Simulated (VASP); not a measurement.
Here is the system:

```yaml
crystal:
  lattice:
    - [3.14852, 0.00000, 0.00000]
    - [-1.57426, 2.72670, 0.00000]
    - [0.00000, 0.00000, 15.44964]
  atoms:
    - { symbol: Al, position: [0.97211, 0.97501, 0.99872] }
    - { symbol: Al, position: [0.99994, 0.99748, 0.49887] }
    - { symbol: Al, position: [0.65286, 0.31989, 0.82537] }
    - { symbol: Al, position: [0.34081, 0.71554, 0.32930] }
    - { symbol: Al, position: [0.64463, 0.33837, 0.17190] }
    - { symbol: Al, position: [0.37325, 0.69495, 0.66772] }
    - { symbol: N, position: [0.00791, 0.95680, 0.87237] }
    - { symbol: N, position: [0.00758, 0.97915, 0.37277] }
    - { symbol: N, position: [0.68007, 0.32018, 0.71254] }
    - { symbol: N, position: [0.35747, 0.66627, 0.20608] }
    - { symbol: N, position: [0.63740, 0.36021, 0.04590] }
    - { symbol: N, position: [0.32598, 0.67614, 0.54588] }
```

All values below come from PBE GGA, VASP's PBE PAW potentials (set 64) (plane waves; VASP). Settings: 400 eV cut-off, 7×7×2 Γ-centred mesh, Fermi-Dirac smearing of 0.10 eV, potentials Al N.

At this cut-off the stress carries a Pulay error, which pulls relaxed volumes low.

Problem. Predict the energy per atom (σ→0), pressure.

Solution. 
| Item | Value |
|---|---|
| energy per atom (σ→0) | -7.306 eV/atom |
| pressure | -6.48 GPa |

Only differences to runs with the same potentials and settings are physical.

The structure was generated: AlN was put into an ordered model structure, which need not be its known phase. The cell was not relaxed at this level.
